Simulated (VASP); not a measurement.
Set up this calculation in VASP 6.6.1, as the native input.

```yaml
Task: relaxation of cell and atoms
Functional: PBE
Potentials_or_basis: VASP PAW PBE potentials, release 64 (Tb_3, Ge_d, O), 4f in core
Cutoff: 600 eV
k_mesh: 4 × 4 × 2
Occupations: gaussian, width 0.15 eV
Spin: no spin polarisation
Dipole_correction: no
Mended: yes
Further_INCAR_settings: ALGO = Normal; EDIFF = 1e-07; IBRION = 2; EDIFFG = -0.08; NSW = 36; ISIF = 3
```

The structure of Tb2GeO lies in POSCAR:

```
Tb2GeO
1.0
    3.5542847300      0.0000000000      0.0000000000
    0.0000000000      3.5542847300      0.0000000000
    0.0000000000      0.0000000000      6.5943957500
Tb Ge O
2 1 1
Direct
    0.5000000000      0.5000000000      0.0000000000
    0.0000000000      0.0000000000      0.0000000000
    0.5000000000      0.5000000000      0.5000000000
    0.0000000000      0.0000000000      0.5000000000
```

The cell was built from a structure type or drawn by symmetry, and may not be a known phase.

One way to write it, as run:

INCAR

```
SYSTEM = Tb2GeO
PREC     = Accurate       ! precision mode
ENCUT    = 600            ! plane-wave cutoff, eV
EDIFF    = 1E-7           ! SCF threshold, eV
ISMEAR   = 0              ! smearing method
SIGMA    = 0.15           ! smearing width, eV
LREAL    = .False.        ! projectors in reciprocal space
LASPH    = .True.         ! aspherical terms in the spheres
NELM     = 200            ! most SCF steps
ALGO     = Normal         ! electronic algorithm
ISIF     = 3              ! what is computed and relaxed
LWAVE    = .False.        ! write WAVECAR
LCHARG   = .False.        ! write CHGCAR
GGA      = PE             ! functional
IBRION   = 2              ! ionic algorithm
NSW      = 36             ! ionic steps
EDIFFG   = -0.08          ! ionic threshold
GGA_COMPAT= .False.      
NELMIN   = 4            
LMAXMIX  = 6              ! l up to which the mixer works
```

KPOINTS

```
regular mesh
0
Gamma
  4 4 2
  0 0 0
```

Potentials or basis: VASP PAW PBE potentials, release 64 (Tb_3, Ge_d, O), 4f in core.

The run is started by

```console
$ cat potpaw_PBE.64/Tb_3/POTCAR potpaw_PBE.64/Ge_d/POTCAR potpaw_PBE.64/O/POTCAR > POTCAR
$ mpirun -np 1 vasp_std > vasp.out
```

It gave:

| Quantity | Value |
| --- | --- |
| Relaxed volume | 27.38 Å³/atom |
| Relaxed cell | a = 4.728 Å, b = 4.728 Å, c = 4.901 Å, α = 90.00°, β = 90.00°, γ = 90.00° |
| Space group after relaxing (to 0.1 Å) | P4/mmm (No. 123) |
| Energy gained by relaxing | 942.8 meV/atom |
| Ionic steps | 12 |
| Pressure after relaxing | -0.2 GPa |
| Band gap on the k mesh | zero (bands 19 and 20 overlap by 1.06 eV) |

Caveat: the k points lie up to 0.64 Å⁻¹ apart in the final cell, too coarse for converged energies and pressures of a metal; the electronic state changed during the relaxation; the volume moved by over 15 % at a fixed basis, so the end points are rough; spin-orbit coupling is left out, which moves the levels of the heavy elements; the 4f electrons are frozen in the core, so they carry no moment and show no levels; the run has no spin polarisation.

It took 2.7 min on 1 thread of Intel(R) Xeon(R) 6975P-C (Granite Rapids) (shared host), peak memory 0.23 GiB.
